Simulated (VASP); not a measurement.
Given:

```
MnAs
1.0
    1.90724    -3.14069     0.00000
    1.90724     3.14069     0.00000
    0.00000     0.00000     5.75739
Mn As
2 2
Direct
  0.00000   0.00000   0.50000
  0.00000   0.00000   0.00000
  0.33333   0.66667   0.25000
  0.69326   0.35993   0.75000
```
Starting moments (μB, in the order of the record's atoms Mn Mn As As): 3.6 3.6 0.0 0.0.

Calculation: PBE GGA, VASP's PBE PAW potentials (set 64) (plane waves; VASP). Numerical set-up: ADDGRID = .TRUE., 400 eV cut-off, 9×9×5 Γ-centred mesh, first-order Methfessel-Paxton smearing of 0.10 eV, potentials Mn_pv As.

The moments were started parallel, and other spin orders were not tried in this run.

**Question.** Predict the cell moment, energy per atom (σ→0), pressure, largest force, band gap (on the k-mesh) with the smallest direct gap where there is one.

**Answer.** 
- band gap (on the k-mesh): none (metal, semimetal or under 0.01 eV)
- cell moment: 6.34 μB
- energy per atom (σ→0): -7.033 eV/atom
- pressure: -4.69 GPa
- largest force: 0.573 eV/Å

**Question.** Give the moment on each site (PAW-sphere projection).

**Answer.** 
```
site  moment (μB)
----  -----------
Mn1          3.24
Mn2          3.24
As3         -0.13
As4         -0.13
```

Total energies compare only between runs with the same potentials, cut-off and functional.

The compound is MnAs in the NiAs type structure. The cell was not relaxed at this level, atoms are displaced from their ideal sites. The run is one of a series of settings (ADDGRID = .TRUE. against the base run), some of them coarse on purpose.
